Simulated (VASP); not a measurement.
**LaAs in VASP 6.6.1, single-point calculation**

INCAR

```
NSW = 0
LCHARG = .FALSE.
ISIF = 2
ISMEAR = -1
NBANDS = 15
SIGMA = 0.02
LREAL = .FALSE.
LASPH = .TRUE.
IBRION = -1
PREC = Accurate
GGA = PE
EDIFF = 0.0001
NELM = 89
LWAVE = .FALSE.
ENCUT = 520
```

KPOINTS

```
KPOINTS created by Atomic Simulation Environment
0
Gamma
6 6 6
0 0 0
```

POSCAR

```
La As
 1.0000000000000000
     0.0113337719000000    3.4114653322000001    3.4114653322000001
     3.4114653322000001    0.0113337719000000    3.4114653322000001
     3.4114653322000001    3.4114653322000001    0.0113337719000000
 La  As
   1   1
Cartesian
  0.0023500240882808  0.0023500240882808  0.0023500240882808
  1.7062160849867196  1.7062160849867196  1.7062160849867196
```

The recommended PBE PAW datasets give the neutral cell 16 valence electrons.

Command

```
mpirun -np 1 vasp_std
```

OSZICAR

```
N       E                     dE             d eps       ncg     rms          rms(c)
DAV:   1     0.139060840562E+03    0.13906E+03   -0.55480E+03   968   0.123E+03
DAV:   2     0.555153915083E+01   -0.13351E+03   -0.12229E+03  1239   0.186E+02
DAV:   3    -0.116607422224E+02   -0.17212E+02   -0.16863E+02  1418   0.111E+02
DAV:   4    -0.123852620013E+02   -0.72452E+00   -0.72115E+00  1787   0.177E+01
DAV:   5    -0.124088189641E+02   -0.23557E-01   -0.23547E-01  1287   0.299E+00    0.388E+00
DAV:   6    -0.117713615493E+02    0.63746E+00   -0.18943E+00  1461   0.544E+00    0.218E+00
DAV:   7    -0.117140799019E+02    0.57282E-01   -0.31066E-01  1652   0.285E+00    0.105E+00
DAV:   8    -0.117266024111E+02   -0.12523E-01   -0.60857E-02  1688   0.219E+00    0.322E-01
DAV:   9    -0.117288050851E+02   -0.22027E-02   -0.17307E-02  1896   0.132E+00    0.142E-01
DAV:  10    -0.117283797073E+02    0.42538E-03   -0.32848E-03  1522   0.381E-01    0.718E-02
DAV:  11    -0.117285873694E+02   -0.20766E-03   -0.33938E-04  1275   0.109E-01    0.906E-03
DAV:  12    -0.117286008754E+02   -0.13506E-04   -0.22277E-05   844   0.382E-02
   1 F= -.11728601E+02 E0= -.11728601E+02  d E =-.195936E-11
```

From OUTCAR

```
k-points           NKPTS =     32   k-points in BZ     NKDIM =     32   number of bands    NBANDS=     15

   NELECT =      16.0000    total number of electrons

   dimension x,y,z NGX =    36 NGY =   36 NGZ =   36
   dimension x,y,z NGXF=    72 NGYF=   72 NGZF=   72

  energy-cutoff  :      520.00
  volume of cell :       79.01
      direct lattice vectors                 reciprocal lattice vectors
     0.011333772  3.411465332  3.411465332    -0.147297003  0.146809264  0.146809264
     3.411465332  0.011333772  3.411465332     0.146809264 -0.147297003  0.146809264
     3.411465332  3.411465332  0.011333772     0.146809264  0.146809264 -0.147297003

 k-points in reciprocal lattice and weights: KPOINTS created by Atomic Simulation Env
   0.00000000  0.00000000  0.00000000       0.005
   0.16666667  0.00000000  0.00000000       0.028
   0.33333333  0.00000000 -0.00000000       0.028
   0.50000000  0.00000000  0.00000000       0.014
   0.16666667  0.16666667  0.00000000       0.028
   0.33333333  0.16666667 -0.00000000       0.056
   0.50000000  0.16666667 -0.00000000       0.056
  -0.33333333  0.16666667  0.00000000       0.056
   ...

 E-fermi :   3.6763

 k-point     1 :       0.0000    0.0000    0.0000
  band No.  band energies     occupation
      1     -28.9296      2.00000
      2     -12.5952      2.00000
      3     -12.5944      2.00000
      4     -12.5944      2.00000
      5      -5.7925      2.00000
      6       2.0387      2.00000
      7       2.0586      2.00000
      8       2.0586      2.00000
      9       4.7553      0.00000
     10       5.7974      0.00000
     11       5.8002      0.00000
     12       5.8002      0.00000
     13       5.9422      0.00000
     14       5.9422      0.00000
     15       5.9434      0.00000

 k-point     2 :       0.1667    0.0000    0.0000
  band No.  band energies     occupation
      1     -28.9269      2.00000
      2     -12.6600      2.00000
      3     -12.6024      2.00000
      4     -12.6019      2.00000
      5      -5.6650      2.00000
      6       1.8745      2.00000
      7       2.1471      2.00000
      8       2.1621      2.00000
      9       5.1875      0.00000
     10       5.7101      0.00000
     11       5.7163      0.00000
     12       5.7826      0.00000
     13       5.8995      0.00000
     14       5.8996      0.00000
     15       5.9438      0.00000

 k-point     3 :       0.3333    0.0000   -0.0000
  band No.  band energies     occupation
      1     -28.9214      2.00000
      2     -12.7852      2.00000
      3     -12.6170      2.00000
      4     -12.6168      2.00000
      5      -5.4277      2.00000
      6       1.8658      2.00000
      7       2.3370      2.00000
      8       2.3453      2.00000
      9       5.4846      0.00000
     10       5.6492      0.00000
     11       5.6584      0.00000
     12       5.7551      0.00000
     13       5.8987      0.00000
     14       5.8992      0.00000
     15       5.9468      0.00000

 ...

  Total       -0.0306406     -0.0306406     -0.0306406     -0.0134155     -0.0134155     -0.0134155
  in kB       -0.6213336     -0.6213336     -0.6213336     -0.2720409     -0.2720409     -0.2720409
  external PRESSURE =      -0.6213336 kB  Pullay stress =       0.0000000 kB

 POSITION                                       TOTAL-FORCE (eV/Angst)
 -----------------------------------------------------------------------------------
      0.00235      0.00235      0.00235         0.000550      0.000550      0.000550
      1.70622      1.70622      1.70622        -0.000550     -0.000550     -0.000550
 -----------------------------------------------------------------------------------
    total drift:                                0.000365      0.000365      0.000365

  FREE ENERGIE OF THE ION-ELECTRON SYSTEM (eV)
  ---------------------------------------------------
  free  energy   TOTEN  =       -11.7286008754 eV

  energy  without entropy=      -11.7286008754  energy(sigma->0) =      -11.72860088
```

It converged. Results: gap between bands v and c on the k mesh 1.46 eV; least direct gap on the k mesh 1.46 eV; pressure -0.1 GPa. Band v is the last that the valence electrons fill when counted band by band, and c is the next.

On sound settings PBE gives a gap of 1.46 eV on its mesh and a pressure of -0.1 GPa for the intended cell.

The run took about 38 s on one core of a shared host (Intel Xeon Platinum 8488C) and held 0.22 GiB at most.
